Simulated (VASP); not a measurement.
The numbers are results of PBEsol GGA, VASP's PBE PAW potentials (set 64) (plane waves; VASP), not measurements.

VASP ran on this input.

**POSCAR**
```
FeCo
1
    2.7941199080    -0.0000000000    -0.0000000000
   -0.0000000000     2.7941199080     0.0000000000
    0.0000000000     0.0000000000     2.7941199080
Co Fe
1 1
Direct
  0.0000000000   0.0000000000   0.0000000000
  0.5000000000   0.5000000000   0.5000000000
```

INCAR:
```
SYSTEM=FeCo
PREC=Accurate; ENCUT=400; LREAL=.False.
LASPH=.True.
EDIFF=1E-6; NELM=100; ALGO=Normal
LMAXMIX=4
ISMEAR=1; SIGMA=0.1
GGA=PS
MAGMOM=1.7 2.7
ISPIN=2
IBRION=2; NSW=60; ISIF=3
EDIFFG=-0.01
LWAVE=.False.; LCHARG=.False.; LORBIT=10
```

**KPOINTS**
```
Automatic mesh
0
Gamma
12 12 12
0 0 0
```

POTCAR, in this order: Co Fe (PBE.64 set). Program: vasp_std.

Output

**OSZICAR**
```
       N       E                     dE             d eps       ncg     rms          rms(c)
DAV:   1     0.730605064081E+02    0.73061E+02   -0.62986E+03  4864   0.126E+03
DAV:   2    -0.169252393766E+02   -0.89986E+02   -0.83486E+02  4710   0.254E+02
DAV:   3    -0.188950527649E+02   -0.19698E+01   -0.19274E+01  5394   0.538E+01
DAV:   4    -0.189230150220E+02   -0.27962E-01   -0.27952E-01  6404   0.491E+00
DAV:   5    -0.189233609956E+02   -0.34597E-03   -0.34597E-03  5472   0.459E-01    0.170E+01
DAV:   6    -0.169357263884E+02    0.19876E+01   -0.15913E+01  4844   0.785E+01    0.839E+00
DAV:   7    -0.170773513464E+02   -0.14162E+00   -0.32316E+00  5212   0.452E+01    0.102E+01
DAV:   8    -0.167558079074E+02    0.32154E+00   -0.21947E+00  5456   0.348E+01    0.477E+00
DAV:   9    -0.167312941119E+02    0.24514E-01   -0.87391E-02  6962   0.722E+00    0.217E+00
DAV:  10    -0.167142033414E+02    0.17091E-01   -0.14395E-02  7032   0.252E+00    0.563E-01
DAV:  11    -0.167143735025E+02   -0.17016E-03   -0.21804E-03  6360   0.697E-01    0.292E-01
DAV:  12    -0.167144498997E+02   -0.76397E-04   -0.34215E-04  7758   0.363E-01    0.665E-02
DAV:  13    -0.167144443898E+02    0.55100E-05   -0.70746E-05  7870   0.180E-01    0.186E-02
DAV:  14    -0.167144451127E+02   -0.72295E-06   -0.42073E-06  4368   0.354E-02
   1 F= -.16714445E+02 E0= -.16714719E+02  d E =-.167144E+02  mag=     4.4911
       N       E                     dE             d eps       ncg     rms          rms(c)
DAV:   1    -0.167349720999E+02   -0.20528E-01   -0.30412E-01  4704   0.103E+01    0.131E+00
DAV:   2    -0.167521656436E+02   -0.17194E-01   -0.29873E-01  5026   0.132E+01    0.296E+00
DAV:   3    -0.167199144358E+02    0.32251E-01   -0.27120E-01  5322   0.137E+01    0.128E+00
DAV:   4    -0.167145632666E+02    0.53512E-02   -0.17405E-02  5910   0.339E+00    0.352E-01
DAV:   5    -0.167143192434E+02    0.24402E-03   -0.10731E-03  5260   0.448E-01    0.138E-01
DAV:   6    -0.167141032847E+02    0.21596E-03   -0.22765E-04  7638   0.237E-01    0.359E-02
DAV:   7    -0.167141029556E+02    0.32908E-06   -0.14070E-05  5620   0.453E-02    0.143E-02
DAV:   8    -0.167141041277E+02   -0.11721E-05   -0.16726E-06  2982   0.270E-02    0.662E-03
DAV:   9    -0.167141045908E+02   -0.46309E-06   -0.72803E-07  2484   0.164E-02
   2 F= -.16714105E+02 E0= -.16714431E+02  d E =0.340522E-03  mag=     4.5010
       N       E                     dE             d eps       ncg     rms          rms(c)
DAV:   1    -0.167221382560E+02   -0.80341E-02   -0.10902E-01  4704   0.612E+00    0.782E-01
DAV:   2    -0.167275191123E+02   -0.53809E-02   -0.10360E-01  4994   0.777E+00    0.167E+00
DAV:   3    -0.167166935479E+02    0.10826E-01   -0.89689E-02  5278   0.814E+00    0.760E-01
DAV:   4    -0.167148529896E+02    0.18406E-02   -0.66547E-03  6070   0.211E+00    0.195E-01
DAV:   5    -0.167147905688E+02    0.62421E-04   -0.32516E-04  4878   0.223E-01    0.698E-02
DAV:   6    -0.167147218679E+02    0.68701E-04   -0.49169E-05  7156   0.894E-02    0.155E-02
DAV:   7    -0.167147226705E+02   -0.80257E-06   -0.29106E-06  4464   0.237E-02
   3 F= -.16714723E+02 E0= -.16715018E+02  d E =-.277558E-03  mag=     4.4951
```

OUTCAR:
```
------------------------ aborting loop because EDIFF is reached ----------------------------------------
  FORCE on cell =-STRESS in cart. coord.  units (eV):
  Direction    XX          YY          ZZ          XY          YZ          ZX
  --------------------------------------------------------------------------------------
  Total       -0.0014093     -0.0014093     -0.0014093      0.0000000      0.0000000      0.0000000
  in kB       -0.1030782     -0.1030782     -0.1030782      0.0000000      0.0000000      0.0000000
  external PRESSURE =      -0.1030782 kB  Pullay stress =       0.0000000 kB
  volume of cell :       21.91
      direct lattice vectors                 reciprocal lattice vectors
     2.798031076 -0.000000000  0.000000000     0.357394172  0.000000000 -0.000000000
    -0.000000000  2.798031076 -0.000000000     0.000000000  0.357394172  0.000000000
     0.000000000 -0.000000000  2.798031076    -0.000000000  0.000000000  0.357394172
  FREE ENERGIE OF THE ION-ELECTRON SYSTEM (eV)
  ---------------------------------------------------
  free  energy   TOTEN  =       -16.7147226705 eV

  energy  without entropy=      -16.7156078944  energy(sigma->0) =      -16.71501775

 total charge

# of ion       s       p       d       tot
------------------------------------------
    1        0.505   0.556   7.262   8.323
    2        0.496   0.576   6.188   7.260
--------------------------------------------------
tot          1.001   1.132  13.450  15.583

 magnetization (x)

# of ion       s       p       d       tot
------------------------------------------
    1       -0.009  -0.043   1.805   1.753
    2       -0.001  -0.037   2.764   2.726
--------------------------------------------------
tot         -0.009  -0.080   4.568   4.479

 reached required accuracy - stopping structural energy minimisation
```
(Selected blocks of OUTCAR.)

File CONTCAR:
```
FeCo
   1.00000000000000
     2.7980310760783920   -0.0000000000000000    0.0000000000000000
    -0.0000000000000000    2.7980310760783920   -0.0000000000000000
     0.0000000000000000   -0.0000000000000000    2.7980310760783920
  Co              Fe
     1     1
Direct
     0.0000000000000000    0.0000000000000000    0.0000000000000000
     0.5000000000000000    0.5000000000000000    0.5000000000000000
```

### OUTCAR
```
 val. band max:        8.5208112157   @ k =   0.2500   0.2500   0.0000

 cond. band min:       8.5447922573   @ k =   0.5000   0.1667   0.1667


 Fermi energy:         8.5242727858

 spin component 1

 k-point     1 :       0.0000    0.0000    0.0000
  band No.  band energies     occupation
      1      -0.8801      1.00000
      2       2.8613      1.00000
      3       2.8613      1.00000
      4       5.3333      1.00000
      5       5.3333      1.00000
      6       5.3333      1.00000
      7       6.5695      1.00000
      8       6.5695      1.00000
      9       7.7137      1.00000
     10       7.7137      1.00000
     11       7.7137      1.00000
     12      17.8638      0.00000
     13      17.8638      0.00000
     14      17.8638      0.00000

 k-point     2 :       0.0833    0.0000    0.0000
  band No.  band energies     occupation
      1      -0.7334      1.00000
      2       2.9221      1.00000
      3       2.9233      1.00000
      4       5.3323      1.00000
      5       5.3323      1.00000
      6       5.3722      1.00000
      7       6.5066      1.00000
      8       6.5943      1.00000
      9       7.5959      1.00000
     10       7.5959      1.00000
     11       7.6715      1.00000
     12      16.8343      0.00000
     13      18.1365      0.00000
     14      18.1365      0.00000

 k-point     3 :       0.1667    0.0000    0.0000
  band No.  band energies     occupation
      1      -0.3019      1.00000
      2       3.0922      1.00000
      3       3.1020      1.00000
      4       5.3357      1.00000
      5       5.3357      1.00000
      6       5.4867      1.00000
      7       6.3218      1.00000
      8       6.6663      1.00000
      9       7.2862      1.00000
     10       7.2862      1.00000
     11       7.5481      1.00000
     12      14.7898      0.00000
     13      18.9100      0.00000
     14      18.9100      0.00000

...
```

The structure comes from a measured FeCo entry (Pm-3m) of the Crystallography Open Database, whose conditions weren't checked. This run relaxes it. Symmetry was kept, so distortions that lower it aren't found. The start is the result of an earlier pass.
